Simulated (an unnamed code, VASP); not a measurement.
# In17Ga3As6P14 (InP/InGaAs (001) superlattice, 14 and 6 atomic planes, on InP): VASP beside the unnamed code, part 2 of 2

Wanted: the spread between two codes on one cell, functional and k mesh. The structure shown is the start of the unnamed-code relaxation below; VASP solves that cell, so the two are compared at the walk's first step.

VASP 6.6.1 and the unnamed code.

So far: Set-up; the unnamed code: relaxation, PBE.

## 3. VASP: single point, PBE, start cell

Level of this step: PBE; plane waves and PAW (In_d, P, Ga_d, As) (VASP).

The same cell, functional, mesh and smearing now go to VASP, with its own data sets.

Lines of VASP's logs that name or quote its potential files are left out.

INCAR reads:

```
SYSTEM = In17Ga3As6P14
PREC = Accurate
ENCUT = 400
EDIFF = 1E-06
NELM = 120
ISMEAR = -1
SIGMA = 0.025
LREAL = Auto
ALGO = Normal
GGA = PE
NBANDS = 424
LORBIT = 11
LWAVE = .FALSE.
LCHARG = .FALSE.
ISIF = 2
LASPH = .TRUE.
GGA_COMPAT = .FALSE.
EFERMI = MIDGAP
KPAR = 4
```

POSCAR reads:

```
In17Ga3As6P14
1.0
    8.4287100000      0.0000000000      0.0000000000
    0.0000000000      8.4287100000      0.0000000000
    0.0000000000      0.0000000000     29.8307500000
In P Ga As
34 28 6 12
Direct
    0.0027643613      0.0001423705      0.0000905106
    0.2473332218      0.2503823242      0.0996186821
    0.2480925314      0.7511351085      0.0998097601
    0.4995782273      0.9966293774      0.9994116809
    0.9990140840      0.9982547745      0.2002497423
    0.2475942345      0.2496348789      0.3003612045
    0.2494213231      0.7467928070      0.2994393369
    0.5000053389      0.9982310460      0.2006386028
    0.0002254200      0.9978988481      0.3985015462
    0.2486145567      0.2490772609      0.5008388995
    0.2482467661      0.7456657069      0.4995516372
    0.5000883884      0.9983971450      0.4003888605
    0.0026338550      0.9994174672      0.5989892980
    0.2495636936      0.7466148438      0.6997712092
    0.5004561789      0.0008186306      0.5992809433
    0.0026457192      0.9990852693      0.7993798346
    0.4986884114      0.0003203337      0.7979115510
    0.4988426461      0.4988901030      0.9999815626
    0.7509334169      0.7503402063      0.0998399303
    0.7488809082      0.2502755463      0.0994711833
    0.0002491484      0.5027459718      0.0003084066
    0.4963155690      0.4982850282      0.1988116289
    0.7503046136      0.7499842799      0.2995600178
    0.7531757529      0.2512128190      0.2990001928
    0.9988123924      0.4997087336      0.1994284421
    0.4988545104      0.5005155000      0.3992993807
    0.7465317943      0.7528554192      0.4991895946
    0.7505063052      0.2489586188      0.4991292542
    0.9995242451      0.5021764896      0.3993295509
    0.4986646830      0.4980477440      0.5988887306
    0.7505181694      0.2502162253      0.6988593984
    0.9997733936      0.5021764896      0.5996698038
    0.5011917601      0.4974663976      0.7979216077
    0.7474097460      0.2502755463      0.9000209515
    0.2498721631      0.9964276858      0.0500188564
    0.5019273412      0.2496704715      0.1498487299
    0.5010968464      0.7514435780      0.1502409427
    0.7514910348      0.0018033602      0.0505987949
    0.2515450170      0.0000355926      0.2497389439
    0.4983680777      0.2491603104      0.3495587607
    0.4989850167      0.7494385262      0.3494414321
    0.7494385262      0.0026101266      0.2504797901
    0.2472857650      0.9994767883      0.4496199392
    0.5004917716      0.2478433829      0.5497314013
    0.4985579051      0.7500436010      0.5503213965
    0.7461284111      0.9978276628      0.4502199911
    0.2504535095      0.0004152474      0.6493701969
    0.7516571338      0.9989547629      0.6487600882
    0.7506249474      0.4963155690      0.0492612489
    0.0024914845      0.7469944986      0.1498185597
    0.0002728769      0.2544161562      0.1501102051
    0.2537992172      0.4984155345      0.0493886342
    0.7526774560      0.5001951663      0.2500104758
    0.9973056375      0.7527249128      0.3494514888
    0.9992276398      0.2492077673      0.3493207512
    0.2484721861      0.4999578820      0.2496987169
    0.7504944410      0.4997443262      0.4500490266
    0.0019101381      0.7486673524      0.5492587347
    0.9992869609      0.2523399192      0.5484407868
    0.2524229686      0.4955799879      0.4487315941
    0.7506368116      0.4975257186      0.6493500834
    0.2504060526      0.4943935667      0.6491288352
    0.2489942115      0.2475230492      0.6989499091
    0.2499314842      0.2511890906      0.8999304409
    0.2509755348      0.7498537736      0.8998801572
    0.7500198726      0.7491893777      0.7003310343
    0.7486080314      0.7499961441      0.8991895946
    0.0046270426      0.4979172376      0.7995709126
    0.4990917946      0.2490891251      0.7490995030
    0.5022714033      0.7487504019      0.7487408128
    0.2458501953      0.9992988251      0.8493986909
    0.4979053734      0.2518534865      0.9501504320
    0.4975019902      0.7472317828      0.9496207772
    0.7488809082      0.9983971450      0.8502401046
    0.9988954419      0.7533655803      0.7490391626
    0.0009728654      0.2519365360      0.7497498387
    0.7479199071      0.4991273872      0.8487114806
    0.9983378239      0.7519181464      0.9497515148
    0.9996666157      0.2493857304      0.9494598694
    0.2507026579      0.5017375138      0.8494791448
```

KPOINTS reads:

```
Automatic mesh
0
Gamma
2 2 1
0 0 0
```

The projector-augmented-wave data sets are In_d, P, Ga_d and As (PBE family, release 64).

Run with:

```console
$ mpirun -np 8 vasp_std
```

Numbers of over 12 decimals in the logs are rounded to 6 here.

Output:

```text
[banner, memory and clock lines left out]
running    8 mpi-ranks, on    1 nodes
[...]
|                                                                             |
|           W    W    AA    RRRRR   N    N  II  N    N   GGGG   !!!           |
|           W    W   A  A   R    R  NN   N  II  NN   N  G    G  !!!           |
|           W    W  A    A  R    R  N N  N  II  N N  N  G       !!!           |
|           W WW W  AAAAAA  RRRRR   N  N N  II  N  N N  G  GGG   !            |
|           WW  WW  A    A  R   R   N   NN  II  N   NN  G    G                |
|           W    W  A    A  R    R  N    N  II  N    N   GGGG   !!!           |
|                                                                             |
|     For optimal performance we recommend to set                             |
|       NCORE = 2 up to number-of-cores-per-socket                            |
|     NCORE specifies how many cores store one orbital (NPAR=cpu/NCORE).      |
|     This setting can greatly improve the performance of VASP for DFT.       |
|     The default, NCORE=1 might be grossly inefficient on modern             |
|     multi-core architectures or massively parallel machines. Do your        |
|     Unfortunately you need to use the default for GW and RPA                |
|     calculations (for HF NCORE is supported but not extensively tested      |
|     yet).                                                                   |
|                                                                             |

 LDA part: xc-table for (Slater+PW92), standard interpolation
 POSCAR, INCAR and KPOINTS ok, starting setup
[...]
entering main loop
       N       E                     dE             d eps       ncg     rms          rms(c)
DAV:   1     0.776765663080E+04    0.77677E+04   -0.25604E+05  3392   0.168E+03
DAV:   2     0.130825415226E+04   -0.64594E+04   -0.63217E+04  3392   0.483E+02
DAV:   3    -0.146891529370E+03   -0.14551E+04   -0.13570E+04  3872   0.230E+02
DAV:   4    -0.329884973277E+03   -0.18299E+03   -0.17727E+03  4344   0.719E+01
[...]
DAV:  15    -0.328014032798E+03   -0.87784E-05   -0.74135E-05  4728   0.314E-02    0.275E-02
DAV:  16    -0.328014036254E+03   -0.34564E-05   -0.24885E-05  3608   0.130E-02    0.102E-02
DAV:  17    -0.328014035987E+03    0.26732E-06   -0.99301E-06  3168   0.988E-03
   1 F= -.32801404E+03 E0= -.32801161E+03  d E =-.485257E-02
```

From OUTCAR (step 3):

```text
  FREE ENERGIE OF THE ION-ELECTRON SYSTEM (eV)
  ---------------------------------------------------
  free  energy   TOTEN  =      -328.0140359869 eV

  energy  without entropy=     -328.0091834146  energy(sigma->0) =     -328.01160970
```

The run ends at a pressure of 0.28 GPa, with forces up to 1.5 eV/Å.

## 4. Side by side

Known differences besides the potentials themselves: the data sets hold 840 valence electrons in the unnamed code (on its default PAW (the set named soft_2) files) and 720 in VASP; the cutoff is 420 eV in the unnamed code and 400 eV in VASP (PREC = Accurate, projectors in real space). Total energies have different zeros and are not compared.

Forces on 10 of the 80 atoms, those with the largest forces and the largest differences (eV/Å; atoms numbered as in POSCAR):

```csv
atom,"unnamed code x, y, z","VASP x, y, z"
In1,"-0.139, 0.092, 0.554","-0.139, 0.091, 0.566"
In18,"0.157, 0.070, 0.592","0.158, 0.072, 0.604"
In31,"0.037, -0.126, -0.554","0.036, -0.126, -0.568"
As69,"-0.802, -0.032, -0.951","-0.808, -0.037, -0.953"
As71,"0.617, 0.021, 1.321","0.611, 0.023, 1.323"
As72,"-0.838, -0.301, -0.591","-0.839, -0.295, -0.588"
As73,"0.159, 0.036, -1.216","0.163, 0.036, -1.215"
As75,"-0.775, -1.194, 0.045","-0.777, -1.196, 0.046"
As77,"1.068, 0.805, 0.112","1.065, 0.805, 0.113"
As78,"0.024, -0.128, -1.218","0.021, -0.122, -1.221"
```

The forces differ by 2.7 meV/Å r.m.s., which is 0.8 % of the r.m.s. force of 0.337 eV/Å (both taken over all components).

## 5. Outcome

```
r.m.s. force difference (single point, PBE, start cell) : 0.81 % of the r.m.s. force
```

**Reading.** The r.m.s. force difference is 0.81 % of the r.m.s. force (single point, PBE, start cell), within the 3 % picked in this series as the mark of a large difference. The data sets hold unlike numbers of valence electrons (840 in the unnamed code and 720 in VASP), so part of the differences may come from the potentials. VASP runs on this material, other cells and data sets included, that failed, so that no pair exists: single point, PBE (timeout). Such differences can come from data sets, numerical settings and the points named under the comparisons, not from the functional's error against experiment.

[Lines on the potential files, build, host, timing and source positions are cut from VASP's logs without a mark.]

[Logs are printed without paths, hosts, clocks, repeated set-up lines and the standing remarks that a program may print on its own settings, such as how far it seeks lower states.]

[Hosts, paths, dates, database ids (printed as entryN), source tags and the programs' standing remarks are cut or masked in the printed files.]

[VASP runs that did not converge can be left out without a line of their own.]
